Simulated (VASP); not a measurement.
Given:

```xyz
2
Lattice="0.0000 2.5261 2.5261 2.5261 0.0000 2.5261 2.5261 2.5261 0.0000" Properties=species:S:1:pos:R:3 pbc="T T T"
In     0.0000     0.0000     0.0000
N      1.2630     1.2630     1.2630
```

Calculation: PBE GGA, VASP's PBE PAW potentials (set 64) (plane waves; VASP 6.6.1). Numerical set-up: 600 eV cut-off, 12×12×12 Γ-centred mesh, first-order Methfessel-Paxton smearing of 0.10 eV, potentials In_d N.

Stress in GPa, positive for a compressed cell; the cube axes lie along x, y and z, and the ions stay on their sites.

```tsv
strain	σxx	σyy	σzz
none	-0.08	-0.08	-0.08
εxx = +2.0 %, εyy = +2.0 %	-4.84	-4.84	-3.71
εxx = -0.5 %, εyy = -0.5 %, εzz = -0.5 %	1.80	1.80	1.80
εxx = -2.0 %, εzz = -2.0 %	5.63	4.54	5.63
```

Fit C11 and C12 to these rows, and predict the stress for εxx = +4.0 %, εyy = +4.0 %, εzz = +4.0 %.

Least squares on Δσ_i = −C11 ε_i − C12 (ε_j + ε_k) over all components shown gives C11 = 159 GPa and C12 = 103 GPa, and so σxx, σyy, σzz = -14.70, -14.70, -14.70 GPa. The run gave -10.85, -10.85, -10.85 GPa; the difference holds the non-linear terms and numerical noise.

Left out are shears, moved atoms, failed runs and, from the fit, strains over 2.5 %.

The compound is InN in the zinc blende structure, a metastable form; wurtzite is the usual one.
